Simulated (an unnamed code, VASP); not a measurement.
# BiTeI (1T-BiTeI monolayer): VASP beside the unnamed code, part 2 of 2

One calculation is typed for both programs; each brings its own data sets. How far apart do they land? Of the first pair: The structure shown is the start of the unnamed-code relaxation below; VASP solves that cell, so the two are compared at the walk's first step.

VASP 6.6.1 and the unnamed code.

So far: The structure; the unnamed code: relaxation, LDA; VASP: single point, LDA, start cell, pair 1.

### Step 3. VASP: single point, LDA, start cell, pair 1 (continued)

Level of this step: LDA; plane waves and PAW (I, Bi_d, Te) (VASP).

Numbers of over 12 decimals in the logs are rounded to 6 here.

From OUTCAR (step 3):

```text
ion  position               nearest neighbor table
   1  0.667  0.333  0.298-   2 3.04   2 3.04   2 3.04
   2  1.000  1.000  0.353-   3 2.96   3 2.96   3 2.96   1 3.04   1 3.04   1 3.04
   3  0.333  0.667  0.404-   2 2.96   2 2.96   2 2.96

  LATTYP: Found a hexagonal cell.
 ALAT       =     4.3772500000
 C/A-ratio  =     6.9110277000

 Subroutine GETGRP returns: Found  6 space group operations
 (whereof  6 operations were pure point group operations)

The static configuration has the point symmetry C_3v.

 Found     19 irreducible k-points:

   k-points           NKPTS =     19   k-points in BZ     NKDIM =     19   number of bands    NBANDS=     20

   dimension x,y,z NGX =    30 NGY =   30 NGZ =  200
   dimension x,y,z NGXF=    60 NGYF=   60 NGZF=  400

   ENCUT  =  400.0 eV  29.40 Ry    5.42 a.u.   7.14  7.14 49.33*2*pi/ulx,y,z

   NELECT =      28.0000    total number of electrons

 k-points in reciprocal lattice and weights: Automatic mesh
   0.00000000  0.00000000  0.00000000       0.007
   0.08333333 -0.00000000  0.00000000       0.042
   0.16666667 -0.00000000  0.00000000       0.042
   0.25000000 -0.00000000  0.00000000       0.042
   0.33333333 -0.00000000  0.00000000       0.042
   0.41666667  0.00000000  0.00000000       0.042
   0.50000000 -0.00000000  0.00000000       0.021
   0.08333333  0.08333333  0.00000000       0.042
   0.16666667  0.08333333  0.00000000       0.083
[...]
0.33333333  0.25000000  0.00000000       0.083
   0.33333333  0.33333333  0.00000000       0.014

 dipolmoment           0.000000      0.000000      0.019009 electrons x Angstroem

 average (electrostatic) potential at core
       1 -99.7135       2-114.2541       3 -97.7600

 E-fermi :  -3.1668

 k-point     1 :       0.0000    0.0000    0.0000
  band No.  band energies     occupation
    ...
     10      -5.6481      2.00000
     11      -5.4154      2.00000
     12      -4.4412      2.00000
     13      -4.4412      2.00000
     14      -4.1346      2.00000
     15      -2.7393      0.00039
     16      -1.4176      0.00000
     17      -1.4176      0.00000
     18       1.4352      0.00000
     19       1.8066      0.00000
    ...

 k-point     2 :       0.0833   -0.0000    0.0000
  band No.  band energies     occupation
    ...
     10      -5.7880      2.00000
     11      -5.3421      2.00000
     12      -4.7024      2.00000
     13      -4.4100      2.00000
     14      -3.9259      2.00000
     15      -2.3321      0.00000
     16      -1.4206      0.00000
     17      -1.2888      0.00000
     18       1.5624      0.00000
     19       1.8166      0.00000
    ...

 k-point     3 :       0.1667   -0.0000    0.0000
  band No.  band energies     occupation
    ...
     10      -6.0975      2.00000
     11      -5.7312      2.00000
     12      -4.7626      2.00000
     13      -4.3869      2.00000
     14      -3.7529      1.99998
     15      -1.9454      0.00000
     16      -0.9496      0.00000
     17      -0.8968      0.00000
     18       1.6197      0.00000
     19       1.9435      0.00000
    ...

  Total        2.3812818      2.3812822      3.9078816      0.0000000      0.0000000      0.0000000
  in kB        7.6005325      7.6005337     12.4731063      0.0000000      0.0000000      0.0000000
  external PRESSURE =       9.2247242 kB  Pullay stress =       0.0000000 kB

  energy-cutoff  :      400.00
  volume of cell :      501.97
      direct lattice vectors                 reciprocal lattice vectors
     4.377250000  0.000000000  0.000000000     0.228453938  0.131897932  0.000000000
    -2.188625000  3.790810000  0.000000000     0.000000000  0.263795864  0.000000000
     0.000000000  0.000000000 30.251296000     0.000000000  0.000000000  0.033056435

 POSITION                                       TOTAL-FORCE (eV/Angst)
 -----------------------------------------------------------------------------------
      2.18863      1.26360      9.00000         0.000000      0.000000     -1.469391
      2.18862      3.79081     10.68506        -0.000000      0.000000      0.519293
      0.00000      2.52721     12.22565         0.000000      0.000000      0.950098
 -----------------------------------------------------------------------------------
    total drift:                                0.000000      0.000616     -0.001912

  FREE ENERGIE OF THE ION-ELECTRON SYSTEM (eV)
  ---------------------------------------------------
  free  energy   TOTEN  =       -10.8814358405 eV

  energy  without entropy=      -10.8814327648  energy(sigma->0) =      -10.88143430

 vacuum level on the upper side and lower side of the slab         2.344         2.137

 total charge
# of ion       s       p       d       tot
------------------------------------------
    1        1.524   2.788   0.024   4.335
    2        1.628   1.161   9.976  12.765
    3        1.395   1.994   0.023   3.411
--------------------------------------------------
tot          4.546   5.942  10.023  20.511

[... 3 further parts left out ...]
```

### Step 4. Comparison

Known differences besides the potentials themselves: the unnamed code cuts the interaction across the vacuum, VASP repeats the sheet with a dipole correction (LDIPOL); the data sets hold 48 valence electrons in the unnamed code (on its default PAW (the set named soft_2) files) and 28 in VASP; the cutoff is 420 eV in the unnamed code and 400 eV in VASP; VASP's log shows a relativistic correction to its local exchange, the unnamed code's none. Total energies have different zeros and are not compared.

Forces (eV/Å; atoms numbered as in POSCAR):

| atom | unnamed code x, y, z | VASP x, y, z |
| --- | --- | --- |
| I1 | 0.000, 0.000, -1.453 | 0.000, 0.000, -1.469 |
| Bi2 | 0.000, 0.000, 0.539 | 0.000, 0.000, 0.519 |
| Te3 | 0.000, 0.000, 0.914 | 0.000, 0.000, 0.950 |

The forces differ by 15 meV/Å r.m.s., which is 2.4 % of the r.m.s. force of 0.608 eV/Å (both taken over all components). Where the cell holds vacuum, a pressure given here is an average over it and none of the material.

### Step 5. The unnamed code: relaxation, LDA

This run makes the geometry at which the two programs are then compared.

The structure compared here is the end of the unnamed-code relaxation.

This is the run of step 2 again, met here at its other cell.

### Step 6. VASP: single point, LDA, relaxed cell, pair 2

The same cell, functional (in two slightly different forms), mesh and smearing now go to VASP, with its own data sets.

File INCAR:

```
SYSTEM = BiTeI
PREC = Accurate
ENCUT = 400
EDIFF = 1E-06
NELM = 120
ISMEAR = -1
SIGMA = 0.05
LREAL = .FALSE.
ALGO = Normal
GGA = PW92
NBANDS = 20
LORBIT = 11
LWAVE = .FALSE.
LCHARG = .FALSE.
ISIF = 2
LDIPOL = .TRUE.
IDIPOL = 3
DIPOL = 0.5 0.5 0.352
LVHAR = .TRUE.
LASPH = .TRUE.
GGA_COMPAT = .FALSE.
EFERMI = MIDGAP
NELMDL = -8
```

File POSCAR:

```
BiTeI
1.0
    4.2835636239      0.0000000000      0.0000000000
   -2.1417818119      3.7096749170      0.0000000000
    0.0000000000      0.0000000000     30.2512962755
I Bi Te
1 1 1
Direct
    0.6666666667      0.3333333333      0.2879274401
    0.0000000000      1.0000000000      0.3552801859
    0.3333333334      0.6666666666      0.4116466989
```

File KPOINTS:

```
Automatic mesh
0
Gamma
12 12 1
0 0 0
```

The projector-augmented-wave data sets are I, Bi_d and Te (LDA family, release 64).

Command:

```
> mpirun -np 1 vasp_std
```

Log:

```text
[banner, memory and clock lines left out]
running    1 mpi-ranks, on    1 nodes
[...]
[... a notice as in an earlier step ...]

 LDA part: xc-table for (Slater(with rela. corr.)+PW92), standard interpolation
 POSCAR, INCAR and KPOINTS ok, starting setup
[...]
entering main loop
       N       E                     dE             d eps       ncg     rms          rms(c)
DAV:   1     0.190471912571E+03    0.19047E+03   -0.94437E+03   920   0.805E+02
DAV:   2     0.859035832713E+01   -0.18188E+03   -0.17893E+03  1088   0.223E+02
DAV:   3    -0.106254497932E+02   -0.19216E+02   -0.19117E+02   896   0.790E+01
DAV:   4    -0.113629726164E+02   -0.73752E+00   -0.73701E+00  1128   0.179E+01
[...]
DAV:  22    -0.111691488817E+02   -0.48534E-05   -0.35694E-07   684   0.371E-03    0.493E-03
DAV:  23    -0.111691529049E+02   -0.40232E-05   -0.34524E-07   688   0.230E-03    0.183E-03
DAV:  24    -0.111691535729E+02   -0.66806E-06   -0.17735E-08   600   0.864E-04
   1 F= -.11169154E+02 E0= -.11169154E+02  d E =-.246593E-07
```

From OUTCAR (step 6):

```text
  Total        0.0525657      0.0525657      0.0626475      0.0000000      0.0000000      0.0000000
  in kB        0.1751976      0.1751976      0.2087996      0.0000000      0.0000000      0.0000000
  external PRESSURE =       0.1863983 kB  Pullay stress =       0.0000000 kB

 POSITION                                       TOTAL-FORCE (eV/Angst)
 -----------------------------------------------------------------------------------
      2.14178      1.23656      8.71018         0.000000      0.000000     -0.014682
      0.00000      0.00000     10.74769         0.000000      0.000000     -0.022563
      0.00000      2.47312     12.45285        -0.000000     -0.000000      0.037245
 -----------------------------------------------------------------------------------
    total drift:                                0.000000      0.000000     -0.000017

  FREE ENERGIE OF THE ION-ELECTRON SYSTEM (eV)
  ---------------------------------------------------
  free  energy   TOTEN  =       -11.1691535729 eV

  energy  without entropy=      -11.1691535483  energy(sigma->0) =      -11.16915356

[... 1 part as in an earlier step ...]

[... 2 further parts left out ...]
[key lines of the parts left out:]
E-fermi :  -2.7323
```

### Step 7. Side by side

What differs besides the data sets and the points named for the pairs above, as far as they apply: the data sets hold 48 valence electrons in the unnamed code (on its default PAW (the set named soft_2) files) and 28 in VASP. Total energies have different zeros and are not compared.

Both answers:

| quantity | unnamed code | VASP | difference |
| --- | --- | --- | --- |
| gap on the k mesh (eV) | 1.506 | 1.493 | +0.013 |

The largest component of a force difference here is 37 meV/Å. A gap on the mesh is an upper bound, since the band edges may lie between its points; neither run holds spin-orbit coupling, which can move the band edges of a compound of Bi. Where the cell holds vacuum, a pressure given here is an average over it and none of the material.

### Step 8. Other set-ups

Further runs change the set-up of one program: the unnamed code's method, potentials or start, or VASP's data sets, cutoff or form of LDA. The table gives the unnamed code less VASP for each quantity, since a change that brings one quantity closer may part another.

| run | r.m.s. force difference (meV/Å) | gap on the k mesh (eV) |
| --- | --- | --- |
| as above | 15 | 0.013 |
| VASP with the data sets I, Bi_d_GW and Te_sv_GW and a cutoff of 520 eV | 9.0 | 9.4e-4 |

### Step 9. Outcome

```
r.m.s. force difference (single point, LDA, start cell, pair 1)   : 2.4 % of the r.m.s. force
r.m.s. force difference (single point, LDA, relaxed cell, pair 2) : 15 meV/Å
```

The r.m.s. force difference is 15 meV/Å (single point, LDA, relaxed cell, pair 2), beyond the 12 meV/Å picked in this series as the mark of a large difference. The data sets hold unlike numbers of valence electrons (48 in the unnamed code and 28 in VASP), so part of the differences may come from the potentials. Single point, LDA, relaxed cell, pair 2, VASP with the data sets I, Bi_d_GW and Te_sv_GW and a cutoff of 520 eV: r.m.s. force difference goes from 15 to 9.0 meV/Å; the difference in gap on the k mesh goes from 0.013 to 9.4e-4 eV. How closely two codes agree says nothing of how well the functional describes the real material.

[Lines on the potential files, build, host, timing and source positions are cut from VASP's logs without a mark.]

[Logs are printed without paths, hosts, clocks, repeated set-up lines and the standing remarks that a program may print on its own settings, such as how far it seeks lower states.]

[Hosts, paths, dates, database ids (printed as entryN), source tags and the programs' standing remarks are cut or masked in the printed files.]

[VASP runs that did not converge can be left out without a line of their own.]
